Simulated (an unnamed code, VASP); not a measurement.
# Te2Mo in two plane-wave programs, part 2 of 2

Aim: how closely do two programs agree when they are given the same cell, functional and k mesh? The cell is taken from a series of runs on this material, whose earlier steps may have relaxed, scaled, displaced or heated it; both programs get it as it stands.

VASP 6.6.1 and the unnamed code.

So far: The structure; VASP: zone-centre phonons, PBEsol.

**3. The unnamed code: zone-centre phonons, PBEsol**

Level of this step: the unnamed code beside VASP: Kohn-Sham DFT, plane waves, PBEsol (unnamed code).

The unnamed code runs on its PAW soft_1 files.

The same cell, functional, mesh and smearing now go to the unnamed code, which takes its cutoff from its data sets.

File input.yaml:

```yaml
crystal:
  lattice:
    - [3.3267147422, 0.0, 0.0]
    - [-1.6633573711, 2.9701231731, 0.0]
    - [0.0, 0.0, 30.424]
  atoms:
    - { symbol: Mo, position: [0.0, 0.0, 0.328687878] }
    - { symbol: Te, position: [0.3301315192, 0.6602630384, 0.3907427736] }
    - { symbol: Te, position: [0.6698684808, 0.3397369616, 0.2666329824] }
  periodic: [true, true, false]
kpoints:
  mp_grid: { grid: [15, 15, 1] }
hamiltonian:
  xc: pbesol
  pseudopotentials: { kind: paw, paw: { folder: soft_1 }, xc_functional: pbe }
scf:
  occupations: { method: methfessel_paxton, width: 0.2 }
output:
  eigenvalues: true
phonons:
  method: dfpt
```

Launch:

```
dft run input.yaml --threads 4 --pin off --max-ram 16384MiB --backend cpu --events-out ev --progress --plain --runs-dir out
```

Numbers of over 12 decimals in the logs are rounded to 6 here.

Output:

```text
Warning: crystal.symmetry: narrowed to the stabiliser of the run's FFT grids — unitary ops 4 → 2. A phonons.method: dfpt run fills in the rows of the dynamical matrix that it does not solve by its symmetry operations, which is exact only for operations that map its FFT grids onto themselves: filled in by any other, the frequencies could depend on the order in which like atoms are typed, or, by more than the grids' own error, on where the crystal sits among the grids' points. Excluded: 2 operations. The run can therefore solve more perturbations, solve them on more k-points, or both, and cost more. [rest of the remark cut]
Engine: dft, aarch64-unknown-linux-gnu
Pseudopotentials: kind: paw
Pseudopotential: Mo, paw, valence charge 14, recommended cutoff 420 eV (normal), soft_1/Mo.paw
Pseudopotential: Te, paw, valence charge 16, recommended cutoff 420 eV (normal), soft_1/Te.paw
Functional definition: PBEsol
  exchange = pbesol_x
  correlation = pbesol_c
Crystal: 3 atoms, lattice volume = 300.612 Å³
Basis set: ecut = 420 eV, 5901 PW (Γ), exchange–correlation on 48×48×432 points (8 copies of the dense FFT grid, shifted against one another)
Bands: 28, of which v1, the nominal top of the filled ones, is band 23 counted from 1 (22 counted from 0)
Symmetry: 4 space group operations
k-points: 64 of 225 (irreducible under 2 space group operations, time reversal used)
Non-local potential: Mo, projectors of the file, l = 0: 3, l = 1: 2, l = 2: 2, l = 3: 1
Non-local potential: Te, projectors of the file, l = 0: 2, l = 1: 2, l = 2: 2, l = 3: 1
PAW form: soft (Blöchl's): semilocal exchange-correlation on the pseudo side does not see the compensation charge
PAW frozen core: Mo, regenerated for the run's functional, and the local potential with it (the file was generated under x = pbe(κ = 0.804, μ = 0.219515), c = pbe(β = 0.066725))
PAW frozen core: Te, regenerated for the run's functional, and the local potential with it (the file was generated under x = pbe(κ = 0.804, μ = 0.219515), c = pbe(β = 0.066725))
PAW one-centre angular grid: Mo, 590 points (default); XC on 64 Gauss nodes
PAW one-centre angular grid: Te, 590 points (default); XC on 64 Gauss nodes
Initial density: superposition of atomic densities (neutral atoms: chi_scale 0, normalization atom)
Initial wavefunctions: pseudopotential atomic-orbital guess
Functional: x = pbesol(κ = 0.804, μ = 0.123457), c = pbesol(β = 0.046)
SCF iter   1: F=—  HF=-18701.668171 eV  |F-HF|=—  |Δ(HF+E_count)|=         —  Δρ=2.33e-2  dr2=2.29e0  ethr=3.10e-3  ⟨swp⟩=16.1  Hψ=14018  notcnv=0
preconditioner: auto → LDOS  [metal: Δε(μ)=0.040 eV  Ē_g=7.825 eV  σ=0.200 eV  W_gap=0.17  n_scr=18 (ndim 8)  ℏωp=9.1 eV  f_vac=0.733  D(μ)=0.55/eV (n_scr^D=4)  β→1.0]
SCF iter   2: F=—  HF=-18701.811334 eV  |F-HF|=—  |Δ(HF+E_count)|=   1.43e-1  S|Δr|=    0.00e0  Δρ=2.71e-2  dr2=3.33e0  ethr=3.10e-3  ⟨swp⟩=4.5  Hψ=5130  notcnv=0  defer=8
SCF iter   3: F=—  HF=-18700.955657 eV  |F-HF|=—  |Δ(HF+E_count)|=   8.56e-1  S|Δr|=    0.00e0  Δρ=2.68e-3  dr2=3.51e-2  ethr=3.10e-3  ⟨swp⟩=4.0  Hψ=5121  notcnv=0  defer=11
SCF iter   4: F=—  HF=-18700.950423 eV  |F-HF|=—  |Δ(HF+E_count)|=   5.23e-3  S|Δr|=    0.00e0  Δρ=9.28e-4  dr2=1.32e-2  ethr=7.62e-5  ⟨swp⟩=3.3  Hψ=3477  notcnv=0  defer=8
SCF iter   5: F=—  HF=-18700.948737 eV  |F-HF|=—  |Δ(HF+E_count)|=   1.69e-3  S|Δr|=    0.00e0  Δρ=2.07e-4  dr2=8.73e-5  ethr=2.88e-5  ⟨swp⟩=3.1  Hψ=2842  notcnv=0  defer=8
SCF iter   6: F=—  HF=-18700.948759 eV  |F-HF|=—  |Δ(HF+E_count)|=   2.15e-5  S|Δr|=    0.00e0  Δρ=5.39e-5  dr2=8.23e-6  ethr=1.90e-7  ⟨swp⟩=4.0  Hψ=4389  notcnv=0  defer=8
SCF iter   7: F=—  HF=-18700.948762 eV  |F-HF|=—  |Δ(HF+E_count)|=   2.83e-6  S|Δr|=    0.00e0  Δρ=1.55e-5  dr2=6.10e-7  ethr=1.79e-8  ⟨swp⟩=3.7  Hψ=4089  notcnv=0  defer=8
SCF iter   8: F=—  HF=-18700.948754 eV  |F-HF|=—  |Δ(HF+E_count)|=   7.82e-6  S|Δr|=    0.00e0  Δρ=2.47e-6  dr2=1.52e-8  ethr=1.33e-9  ⟨swp⟩=3.2  Hψ=3042  notcnv=0  defer=8
SCF iter   9: F=—  HF=-18700.948754 eV  |F-HF|=—  |Δ(HF+E_count)|=   2.33e-8  S|Δr|=    0.00e0  Δρ=4.24e-7  dr2=5.01e-10  ethr=3.30e-11  ⟨swp⟩=3.4  Hψ=4110  notcnv=0  defer=8
SCF iter  10: F=—  HF=-18700.948754 eV  |F-HF|=—  |Δ(HF+E_count)|=  1.82e-10  S|Δr|=    0.00e0  Δρ=1.06e-7  dr2=3.45e-11  ethr=1.09e-12  ⟨swp⟩=3.5  Hψ=4206  notcnv=0  defer=8
SCF iter  11: F=-18700.948754 eV  HF=-18700.948754 eV  |F-HF|=3.27e-11  |Δ(HF+E_count)|=   1.66e-9  S|Δr|=    0.00e0  Δρ=2.21e-8  dr2=2.56e-12  ethr=1.00e-12  ⟨swp⟩=17.8  Hψ=15156  notcnv=0
SCF 1 converged in 11 iterations: F = -18700.948754 eV  dr2 = 2.56e-12
  greatest PAW one-centre occupation: 0.998 electrons in one spin orbital (limit 2), on the Mo atom at site 0 (counted from 0), in its partial waves of l = 0
DFPT response loops at Γ: preconditioner auto → none (partly filled bands, converged f_vac=0.738); β = 0.50; Broyden in place of MSR1
SCF converged after 11 iterations
Stability not checked: this state was not tested for a lower state beside it, because cold or Methfessel-Paxton smearing, or corrected tetrahedra, fill the levels in a way that the test cannot read (fill_not_monotonic; see scf.lower_state_search)
Free energy (F): -18700.948754 eV
Harris-Foulkes:  -18700.948754 eV  (|F-HF|=3.27e-11)
Internal energy: -18700.955672 eV  (E = F + TS)
E sigma→0 (E₀):  -18700.950483 eV
Entropy (-TS):   0.006918 eV (2.306 meV/atom)
Fermi energy:    -4.244350 eV
Step filling:    the computed levels leave a gap of 0.0259 eV = 0.1 smearing widths at the electron count; against every level under it full and every level over it empty, smearing changes F+E_penalty+E_count by +2.419 meV and its σ→0 estimate by +0.689 meV
--- Per-component energies (eV) ---
  E_band       = -1362.243963
  E_kinetic    = 770.633559
  E_local      = -114228.560526  (includes V_loc(G=0)·N_el)
  E_nonlocal   = 289.208043
  E_hartree    = 56593.146242
  E_xc         = -419.176226
  E_vxc        = -424.255522  (∫ρ·V_xc dr)
  E_paw        = -12343.060265  (= ΣΔE_a)
  E_vpaw       = -955.561959  (= ΣTr[D̂ρ^β])
  E_aug_tail   = 0.000216  (compensation charges beyond the density's cutoff)
  E_ewald      = 50635.894362
  E_core_change = 0.958922  (= ΣΔE_core)
  E_smearing   = 0.006918  (= −TS)
  E_closure    = 0.000000  (closes the sum)
  Σ components = -18700.948754   (vs F -18700.948754, Δ=0.00e0)
--- Band table (eV; the first three rows and the last of 64) ---
  k-point 0: bands = [... 19 lower, -6.3350, -5.8789, -4.9894, -4.7417, -2.4058, -2.0456, -0.6963 (-0.6988°), -0.4542, ... 1 higher]
  k-point 1: bands = [... 19 lower, -6.3014, -5.8704, -5.1159, -4.8132, -2.7426, -2.0435, -0.8555 (-0.8556°), -0.5943, ... 1 higher]
  k-point 2: bands = [... 19 lower, -6.2289, -5.9321, -5.4806, -4.9636, -3.3257, -2.0932, -1.7618, -0.4730, ... 1 higher]
  k-point 63: bands = [... 19 lower, -7.7294, -7.4908, -6.7636, -4.4999, -4.1243, -3.0906, -2.5046, -1.0235, ... 1 higher]
  ° read free of the cell's end (the report's vacuum.weakly_bound_levels)
--- Phonons (Γ-DFPT): 9 representative perturbations + reference, on 64 of 225 k-points (Σ response iterations 38) ---
  ASR residual: 9.148e-5 → 0.000e0 eV/Å²; symmetrization residual: 5.373e-5 eV/Å²
  The last average, over the group as it would stand without the narrowing to the FFT grids, took up to 4.986e-6 eV/Å² of the zone centre's force constants
  ASR residual per site (eV/Å²): 9.15e-5 4.17e-5 5.16e-5
  Γ frequencies (cm⁻¹): 0.00 0.00 0.00 111.91 113.09 163.29 180.98 186.03 246.37
  non-analytic LO–TO correction: not included (Born effective charges unavailable; polar crystals: no LO–TO splitting at Γ)
```

Run time: 2.7 min. Hardware: 4 threads of Arm Neoverse V1, shared host; peak memory 2 GiB.

In the SCF lines HF is the Harris–Foulkes energy and dr2 the Hartree energy of the density residual, in eV; the loop may stop once dr2 is under the threshold and the program's other checks hold. Hψ counts applications of the Hamiltonian.

**4. Side by side**

Known differences besides the potentials themselves: the unnamed code cuts the interaction across the vacuum, VASP repeats the sheet without a dipole correction; the data sets hold 46 valence electrons in the unnamed code (on its PAW soft_1 files) and 26 in VASP; the cutoff is 420 eV in the unnamed code and 500 eV in VASP; the unnamed code makes its cores anew for this functional, VASP keeps those of its PBE data sets. Total energies have different zeros and are not compared.

Both answers:

```
             quantity  unnamed  VASP  difference
optical mode 1 (cm⁻¹)   111.9  111.9     +0.01 %
optical mode 2 (cm⁻¹)   113.1  113.2     -0.06 %
optical mode 3 (cm⁻¹)   163.3  163.8     -0.31 %
optical mode 4 (cm⁻¹)   181.0  181.1     -0.05 %
optical mode 5 (cm⁻¹)   186.0  186.0     +0.00 %
optical mode 6 (cm⁻¹)   246.4  249.4     -1.22 %
```

Modes are paired by rising frequency, not by their patterns, so a pair may set unlike modes beside each other; they are those without the splitting of longitudinal modes. Where the cell holds vacuum, a pressure given here is an average over it and none of the material.

**5. Outcome**

```
r.m.s. difference of the optical zone-centre modes, each program's sorted by frequency (zone-centre phonons, PBEsol) : 1.3 cm⁻¹
difference in optical mode 6 (zone-centre phonons, PBEsol)                                                           : -1.2 %
```

In words: The r.m.s. difference of the optical zone-centre modes, each program's sorted by frequency is 1.3 cm⁻¹ (zone-centre phonons, PBEsol). The data sets hold unlike numbers of valence electrons (46 in the unnamed code and 26 in VASP), so part of the differences may come from the potentials. Among the rows given in per cent, the largest difference of the zone-centre phonons, PBEsol pair is in optical mode 6, -1.2 %. Such differences can come from data sets, numerical settings and the points named under the comparisons, not from the functional's error against experiment.

[Lines on the potential files, build, host, timing and source positions are cut from VASP's logs without a mark.]

[Logs are printed without paths, hosts, clocks, repeated set-up lines and the standing remarks that a program may print on its own settings, such as how far it seeks lower states.]

[Hosts, paths, dates, database ids (printed as entryN), source tags and the programs' standing remarks are cut or masked in the printed files.]

[VASP runs that did not converge can be left out without a line of their own.]
